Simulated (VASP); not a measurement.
These are PBE GGA, VASP's PBE PAW potentials (set 64) (plane waves; VASP 6.6.1) values and carry that method's errors.

Input for VASP

INCAR:
```
SYSTEM  =  Cu(110) slab
PREC  =  Normal; ENCUT  =  400; LREAL  =  .FALSE.
LASPH  =  .TRUE.
EDIFF  =  1E-6; NELM  =  100; NELMIN  =  4
ALGO  =  Normal; LMAXMIX  =  4
ISMEAR  =  1; SIGMA  =  0.1
GGA  =  PE
LWAVE  =  .FALSE.; LCHARG  =  .FALSE.; LORBIT  =  11
LVHAR  =  .TRUE.
DIPOL  =  0.5 0.5 0.5
LDIPOL  =  .TRUE.; IDIPOL  =  3
```

KPOINTS:
```
Automatic mesh
0
Gamma
11 8 1
0 0 0
```

File POSCAR:
```
Cu(110) slab
1
    2.5678602332     0.0000000000     0.0000000000
    0.0000000000     3.6315034510     0.0000000000
    0.0000000000     0.0000000000    25.3607924640
Cu
8
Direct
  0.0000000000   0.0000000000   0.3258015405
  0.5000000000   0.5000000000   0.3714843938
  0.0000000000   0.0000000000   0.4244882635
  0.5000000000   0.5000000000   0.4741618329
  0.0000000000   0.0000000000   0.5258381671
  0.5000000000   0.5000000000   0.5755117365
  0.0000000000   0.0000000000   0.6285156062
  0.5000000000   0.5000000000   0.6741984595
```

POTCAR, in this order: Cu (PBE.64 set). Program: vasp_std. Read from the step before: WAVECAR.

The run wrote:

File OSZICAR:
```
       N       E                     dE             d eps       ncg     rms          rms(c)
DAV:   1    -0.280564792228E+02   -0.28056E+02   -0.24671E-03  5820   0.178E+00    0.940E-02
DAV:   2    -0.280567923008E+02   -0.31308E-03   -0.10009E-02  3920   0.426E+00    0.181E-01
DAV:   3    -0.280559828683E+02    0.80943E-03   -0.31037E-03  3752   0.254E+00    0.116E-02
DAV:   4    -0.280559950519E+02   -0.12184E-04   -0.14025E-04  4800   0.208E-01    0.764E-03
DAV:   5    -0.280559954316E+02   -0.37970E-06   -0.14552E-05  3852   0.113E-01    0.438E-03
DAV:   6    -0.280559957924E+02   -0.36076E-06   -0.49353E-06  3124   0.405E-02
   1 F= -.28055996E+02 E0= -.28056535E+02  d E =0.161862E-02
```

**OUTCAR**
```
------------------------ aborting loop because EDIFF is reached ----------------------------------------
  FORCE on cell =-STRESS in cart. coord.  units (eV):
  Direction    XX          YY          ZZ          XY          YZ          ZX
  --------------------------------------------------------------------------------------
  Total       -2.1846156     -1.4110579     -0.7904707      0.0000000      0.0000000      0.0000000
  in kB      -14.8001104     -9.5594907     -5.3552004      0.0000000      0.0000000      0.0000000
  external PRESSURE =      -9.9049338 kB  Pullay stress =       0.0000000 kB
  volume of cell :      236.49
      direct lattice vectors                 reciprocal lattice vectors
     2.567860233  0.000000000  0.000000000     0.389429295  0.000000000  0.000000000
     0.000000000  3.631503451  0.000000000     0.000000000  0.275368043  0.000000000
     0.000000000  0.000000000 25.360792464     0.000000000  0.000000000  0.039430944
 POSITION                                       TOTAL-FORCE (eV/Angst)
 -----------------------------------------------------------------------------------
      0.00000      0.00000      8.26259         0.000000      0.000000      0.014249
      1.28393      1.81575      9.42114         0.000000      0.000000      0.021560
      0.00000      0.00000     10.76536         0.000000      0.000000     -0.006780
      1.28393      1.81575     12.02512         0.000000      0.000000      0.022837
      0.00000      0.00000     13.33567         0.000000      0.000000     -0.022837
      1.28393      1.81575     14.59543         0.000000      0.000000      0.006780
      0.00000      0.00000     15.93965         0.000000      0.000000     -0.021560
      1.28393      1.81575     17.09821         0.000000      0.000000     -0.014249
 -----------------------------------------------------------------------------------
    total drift:                                0.000000      0.000000      0.000000
  FREE ENERGIE OF THE ION-ELECTRON SYSTEM (eV)
  ---------------------------------------------------
  free  energy   TOTEN  =       -28.0559957924 eV

  energy  without entropy=      -28.0576144145  energy(sigma->0) =      -28.05653533

 total charge

# of ion       s       p       d       tot
------------------------------------------
    1        0.447   0.238   9.220   9.906
    2        0.445   0.353   9.172   9.970
    3        0.442   0.367   9.175   9.985
    4        0.441   0.371   9.170   9.981
    5        0.441   0.371   9.170   9.981
    6        0.442   0.367   9.175   9.985
    7        0.445   0.353   9.172   9.970
    8        0.447   0.238   9.220   9.906
--------------------------------------------------
tot          3.552   2.658  73.474  79.684
```
(Selected blocks of OUTCAR.)

The cell is a thin slab with vacuum, built from Cu (fcc): (110) face.
